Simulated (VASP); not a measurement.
# H3C3NO in VASP: further runs

H3C3NO is run at these levels: PBE+D3(BJ); tasks: single point, molecular dynamics.

Program: VASP 6.6.1. These are calculated values, not measurements. Logs are shortened: lines on timing, memory, paths and dates and some standing lists are left out, and cuts for length are marked.

## 1. The cell of the first run

The cell holds a disordered packing, 24 atoms: a = 7.034 Å, b = 7.034 Å, c = 7.034 Å, α = 90.00°, β = 90.00°, γ = 90.00°.

## 2. Single point, PBE+D3(BJ)

The input, INCAR:

```
PREC = Accurate
ENCUT = 520
EDIFF = 1E-7
ISMEAR = -1
SIGMA = 0.05
LREAL = Auto
LASPH = True
NELM = 100
ALGO = Normal
ISIF = 2
LWAVE = False
LCHARG = False
GGA = PE
IVDW = 12
NBANDS = 57
```

The input, KPOINTS:

```
Automatic mesh
0
Gamma
  1 1 1
```

The input, POSCAR:

```
H3C3NO
1.0
    7.0338500000      0.0000000000      0.0000000000
    0.0000000000      7.0338500000      0.0000000000
    0.0000000000      0.0000000000      7.0338500000
C N H O
9 3 9 3
Direct
    0.3096597169      0.1570974644      0.9812264976
    0.2526212529      0.0996040575      1.1719470845
    0.2017245179      0.5760145582      0.4489717580
    0.1847210276      0.7051756861      0.6151538631
    0.8760351728      0.2984851824      0.8119450941
    0.7111752454      0.3203650917      0.6844047001
    0.7012518038     -0.0183256680      0.2709469210
    0.6810494964      0.7244823248      0.7768576242
    0.6988633536      0.5455191680      0.1956396568
    0.1949430255      0.0626825991      1.3222061886
    0.1957960434      0.7946003967      0.7537692729
    0.5805782040      0.3410934268      0.5843456997
    0.2318076160      0.0658671993      0.8769450585
    0.3010584531      0.3060059569      0.9539583585
    0.4663733233      0.1431364047      0.9742601847
    0.2030182617      0.6549329315      0.3189860460
    0.3334020487      0.5039914130      0.4772208677
    0.0921401508      0.4689181600      0.4423608692
    0.8095708609      0.2591184060      0.9457693866
    0.9700946139      0.1844651222      0.7720380730
    0.9626591412      0.4194857724      0.8458383389
    0.8117034057     -0.1124419770      0.3533057998
    0.6125379415      0.8352324829      0.6844189171
    0.5443249430      0.4924188034      0.1835978874
```

Potentials or basis: VASP PAW PBE potentials, release 64 (C, N, H, O).

The run is started by

```console
cat potpaw_PBE.64/C/POTCAR potpaw_PBE.64/N/POTCAR potpaw_PBE.64/H/POTCAR potpaw_PBE.64/O/POTCAR > POTCAR
mpirun -np 1 vasp_gam > vasp.out
```

OUTCAR:

```text
PREC = Accurate
   ENCUT = 520
   EDIFF = 1E-7
   ISMEAR = -1
   LREAL = Auto
   LASPH = True
   NELM = 100
   ISIF = 2
   GGA = PE
   IVDW = 12
 IVDW          = 12

 ion  position               nearest neighbor table
   1  0.310  0.157  0.981-  14 1.07  15 1.11  13 1.12   2 1.46
   2  0.253  0.100  0.172-  10 1.16   1 1.46
   3  0.202  0.576  0.449-  16 1.07  17 1.07  18 1.08   4 1.49
   4  0.185  0.705  0.615-  11 1.16   3 1.49
   5  0.876  0.298  0.812-  21 1.07  20 1.08  19 1.09   6 1.47
   6  0.711  0.320  0.684-  12 1.17   5 1.47
   7  0.701  0.982  0.271-  22 1.17
   8  0.681  0.724  0.777-  23 1.12
   9  0.699  0.546  0.196-  24 1.15
  10  0.195  0.063  0.322-   2 1.16
  11  0.196  0.795  0.754-   4 1.16
  12  0.581  0.341  0.584-   6 1.17
[... 10 lines left out ...]
  23  0.613  0.835  0.684-   8 1.12
  24  0.544  0.492  0.184-   9 1.15

  LATTYP: Found a simple cubic cell.
 ALAT       =     7.0338500000

  Lattice vectors:

 A1 = (   7.0338500000,   0.0000000000,   0.0000000000)
 A2 = (   0.0000000000,   7.0338500000,   0.0000000000)
 A3 = (   0.0000000000,   0.0000000000,   7.0338500000)

Analysis of symmetry for initial positions (statically):
=====================================================================
 Subroutine PRICEL returns:
 Original cell was already a primitive cell.

 Routine SETGRP: Setting up the symmetry group for a
 simple cubic supercell.

 Subroutine GETGRP returns: Found  1 space group operations
 (whereof  1 operations were pure point group operations)
 out of a pool of 48 trial point group operations.

The static configuration has the point symmetry C_1 .

Analysis of symmetry for dynamics (positions and initial velocities):
=====================================================================
 Subroutine PRICEL returns:
 Original cell was already a primitive cell.

 Routine SETGRP: Setting up the symmetry group for a
 simple cubic supercell.

 Subroutine GETGRP returns: Found  1 space group operations
 (whereof  1 operations were pure point group operations)
 out of a pool of 48 trial point group operations.

The dynamic configuration has the point symmetry C_1 .

 Subroutine INISYM returns: Found  1 space group operations
 (whereof  1 operations are pure point group operations),
[... 116 lines left out ...]
   EDIFF  = 0.1E-06   stopping-criterion for ELM
   LREAL  =      T    real-space projection
   EDIFFG = 0.1E-05   stopping-criterion for IOM
   NSW    =      0    number of steps for IOM
   IBRION =     -1    ionic relax: 0-MD 1-quasi-New 2-CG
   NFREE  =      0    steps in history (QN), initial steepest desc. (CG)
   ISIF   =      2    stress and relaxation
   ISYM   =      2    0-nonsym 1-usesym 2-fastsym
   POTIM  = 0.5000    time-step for ionic-motion
   TEBEG  =    0.0;   TEEND  =   0.0 temperature during run
   PSTRESS=    0.0 pullay stress
   NELECT =      78.0000    total number of electrons
   NUPDOWN=      -1.0000    fix difference up-down
   EMIN   =  10.00;   EMAX   =-10.00  energy-range for DOS
   EFERMI =   0.00;   METHOD = LEGACY
   ISMEAR =    -1;   SIGMA  =   0.05  broadening in eV -4-tet -1-fermi 0-gaus
   EFERMI_NEDOS =   21; number of points for ismear=-14 and -15
   IALGO  =     38    algorithm
   IMIX   =      4    mixing-type and parameters
     AMIX     =   0.40;   BMIX     =  1.00
     AMIX_MAG =   1.60;   BMIX_MAG =  1.00
  volume/ion in A,a.u.               =      14.50        97.85
  Fermi-wavevector in a.u.,A,eV,Ry     =   0.994443  1.879225 13.455033  0.988917
  Thomas-Fermi vector in A             =   2.126395
   LORBIT       =      0    0 simple, 1 ext, 2 COOP (PROOUT), +10 PAW based schemes
   GGA     = PE    functional components
   LHFCALC =     F    Hartree Fock is set to
   AEXX    =    0.0000 exact exchange contribution
   IVDW    =    12    specifies the selected vdW correction
   LEPSILON=     F    determine dielectric tensor
   LRPA    =     F    only Hartree local field effects (RPA)
 non-spin polarized calculation
  energy-cutoff  :      520.00
  volume of cell :      348.00
 maximum number of plane-waves:      4718
 NGX is ok and might be reduce to    54
   NGX = 27   NGY = 27   NGZ = 27

 number of electron      78.0000003 magnetization

 Free energy of the ion-electron system (eV)
  ---------------------------------------------------
  ext. energy  EPLUGINS =         0.00000000
  ---------------------------------------------------
  free energy    TOTEN  =      -154.11611724 eV

  energy without entropy =     -154.11611724  energy(sigma->0) =     -154.11611724

 E-fermi :  -2.7623     XC(G=0):  -6.7978

 val. band max:       -4.0558830120   @ k =   0.0000   0.0000   0.0000
 cond. band min:       1.0151167272   @ k =   0.0000   0.0000   0.0000
 fundamental gap:      5.0709997392
 Fermi energy:        -2.7622651794

 k-point     1 :       0.0000    0.0000    0.0000
  band No.  band energies     occupation
      1     -25.6870      2.00000
      2     -25.4015      2.00000
      3     -24.9391      2.00000
      4     -19.2714      2.00000
      5     -18.8792      2.00000
      6     -18.7747      2.00000
[... 43 lines left out ...]
     50       3.4836      0.00000
     51       3.5111      0.00000
 [bands above 51 left out]

------------------------ aborting loop because EDIFF is reached ----------------------------------------

 Edisp (eV)   -1.33636

 E8    (eV) :    -0.3293

  FORCE on cell =-STRESS in cart. coord.  units (eV):
  Direction    XX          YY          ZZ          XY          YZ          ZX
  --------------------------------------------------------------------------------------
  -------------------------------------------------------------------------------------
  Total      -1.75663     3.68012     1.09198    -0.42333    -0.85187    -2.70164
  in kB      -8.08744    16.94312     5.02745    -1.94900    -3.92199   -12.43823
  external pressure =        4.63 kB  Pullay stress =        0.00 kB

 VOLUME and BASIS-vectors are now :
 -----------------------------------------------------------------------------
  energy-cutoff  :      520.00
  volume of cell :      348.00
      direct lattice vectors                 reciprocal lattice vectors
     7.033850000  0.000000000  0.000000000     0.142169651  0.000000000  0.000000000
     0.000000000  7.033850000  0.000000000     0.000000000  0.142169651  0.000000000
     0.000000000  0.000000000  7.033850000     0.000000000  0.000000000  0.142169651

 POSITION                                       TOTAL-FORCE (eV/Angst)
 -----------------------------------------------------------------------------------
      2.17810      1.10500      6.90180         0.730306     -1.217366      0.381580
      1.77690      0.70060      1.20945        -0.108265      0.850349     -0.709086
      1.41890      4.05160      3.15800        -0.316539      0.922280      1.645644
      1.29930      4.96010      4.32690        -0.019156     -0.886983     -0.919795
      6.16190      2.09950      5.71110        -1.432065     -0.606292      0.041440
      5.00230      2.25340      4.81400         1.089684      0.436028     -0.068451
[... 16 lines left out ...]
      4.30850      5.87490      4.81410        -0.879930      1.559667     -1.101542
      3.82870      3.46360      1.29140         0.929498      0.431955     -0.061155
 -----------------------------------------------------------------------------------
    total drift:                               -0.020876     -0.000539      0.012416

  FREE ENERGIE OF THE ION-ELECTRON SYSTEM (eV)
  ---------------------------------------------------
  free  energy   TOTEN  =      -155.4524817335 eV

  energy  without entropy=     -155.4524817335  energy(sigma->0) =     -155.45248173
```

stdout:

```text
POSCAR found type information on POSCAR C N H O
 POSCAR found :  4 types and      24 ions
 scaLAPACK will be used
 LDA part: xc-table for (Slater+PW92), standard interpolation
 POSCAR, INCAR and KPOINTS ok, starting setup
 FFT: planning ... GRIDC
 FFT: planning ... GRID_SOFT
 FFT: planning ... GRID
 WAVECAR not read
 entering main loop
```

Wall time 31 s (1 thread of Intel Xeon 6975P-C (Granite Rapids), shared host); peak memory 0.35 GiB.

Results:

```yaml
Free_energy: -155.4525 eV
Pressure: 0.5 GPa
Largest_force: 3.421 eV/Å
Dispersion_energy_per_atom: -0.056 eV
```

Forces on the atoms (eV/Å):
```
C    0.730 -1.217  0.382
C   -0.108  0.850 -0.709
C   -0.317  0.922  1.646
C   -0.019 -0.887 -0.920
C   -1.432 -0.606  0.041
C    1.090  0.436 -0.068
C    2.293 -1.722  1.519
C    0.940 -1.339  1.335
C   -0.893 -0.690 -0.131
N   -0.033 -0.217  0.439
N   -0.406  0.024  0.152
N    0.168 -0.228  0.291
H    0.719  0.386  0.206
H   -0.836  1.094  0.031
H   -0.281 -0.714 -0.273
H    0.109  0.514 -0.730
H    0.777 -0.511 -0.275
H   -0.594 -0.263  0.150
H    0.059 -0.318  0.600
H    0.171 -0.606 -0.508
H    0.035  1.060 -0.402
O   -2.222  2.041 -1.613
O   -0.880  1.560 -1.102
O    0.929  0.432 -0.061
```

Caveat: the k points lie up to 0.89 Å⁻¹ apart.

[end of part 1 of 2]
